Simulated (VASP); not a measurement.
Data:

```
SnO2
1.0
    4.77018     0.00000     0.00000
    0.00000     4.77018     0.00000
    0.00000     0.00000     3.21980
Sn O
2 4
Direct
  0.00000   0.00000   0.00000
  0.50000   0.50000   0.50000
  0.30638   0.30638   0.00000
  0.80638   0.19362   0.50000
  0.19362   0.80638   0.50000
  0.69362   0.69362   0.00000
```

Level of theory: PBEsol GGA, VASP's PBE PAW potentials (set 64) (plane waves; VASP). Run with 600 eV cut-off, 8×8×10 Γ-centred mesh, Gaussian smearing of 0.050 eV, potentials Sn_d O.

Unless said otherwise, spin-orbit coupling is left out, though it shifts the bands of the heavy elements here.

Each row applies one change to this cell, which was relaxed at other settings and keeps the small stress of the first row; at a fixed cut-off the stress holds a Pulay part, so it need not integrate to ΔE exactly. Stress is in GPa, positive when the cell is compressed; gaps are those on the k-mesh, and 0.00 means metallic.

```csv
change,ΔE (meV/atom),σxx,σyy,σzz,"largest shear component, with its sign (GPa)",largest force (eV/Å),gap (eV)
none,0.0,-0.04,-0.04,-0.35,0.00,0.014,0.88
isotropic strain of +0.5 % with the ions relaxed,1.4,-2.61,-2.61,-3.70,0.00,0.000,0.72
isotropic strain of -0.5 % with the ions relaxed,1.9,2.73,2.73,3.16,0.00,0.000,1.04
isotropic strain of +1.0 % with the ions relaxed,6.0,-4.95,-4.95,-6.79,0.00,0.004,0.56
isotropic strain of -1.0 % with the ions relaxed,7.4,5.76,5.76,6.97,0.00,0.000,1.21
isotropic strain of +1.5 % with the ions relaxed,13.5,-7.08,-7.08,-9.64,0.00,0.000,0.41
isotropic strain of -1.5 % with the ions relaxed,(withheld),(withheld),(withheld),(withheld),(withheld),(withheld),(withheld)
isotropic strain of +2.0 % with the ions relaxed,23.8,-9.03,-9.03,-12.30,0.00,0.000,0.27
isotropic strain of -2.0 % with the ions relaxed,(withheld),(withheld),(withheld),(withheld),(withheld),(withheld),(withheld)
isotropic strain of +2.5 % with the ions relaxed,36.8,-10.80,-10.80,-14.77,0.00,0.001,0.13
isotropic strain of -2.5 % with the ions relaxed,47.3,16.41,16.41,20.12,0.00,0.000,1.74
isotropic strain of +3.0 % with the ions relaxed,52.1,-12.38,-12.38,-17.02,0.00,0.001,0.00
isotropic strain of -3.0 % with the ions relaxed,69.2,20.54,20.54,25.14,0.00,0.000,1.93
```

Problem. Complete the blanks.

Solution. 
- isotropic strain of -2.0 % with the ions relaxed, ΔE (meV/atom): 29.9
- isotropic strain of -2.0 % with the ions relaxed, σxx: 12.58
- isotropic strain of -2.0 % with the ions relaxed, σyy: 12.58
- isotropic strain of -2.0 % with the ions relaxed, σzz: 15.43
- isotropic strain of -2.0 % with the ions relaxed, largest shear component, with its sign (GPa): 0.00
- isotropic strain of -2.0 % with the ions relaxed, largest force (eV/Å): 0.000
- isotropic strain of -2.0 % with the ions relaxed, gap (eV): 1.56
- isotropic strain of -1.5 % with the ions relaxed, ΔE (meV/atom): 16.7
- isotropic strain of -1.5 % with the ions relaxed, σxx: 9.03
- isotropic strain of -1.5 % with the ions relaxed, σyy: 9.03
- isotropic strain of -1.5 % with the ions relaxed, σzz: 11.06
- isotropic strain of -1.5 % with the ions relaxed, largest shear component, with its sign (GPa): 0.00
- isotropic strain of -1.5 % with the ions relaxed, largest force (eV/Å): 0.000
- isotropic strain of -1.5 % with the ions relaxed, gap (eV): 1.38

Failed runs are left out, and for metals the shear rows, which the mesh's noise covers.

The compound is SnO2 in the rutile structure.
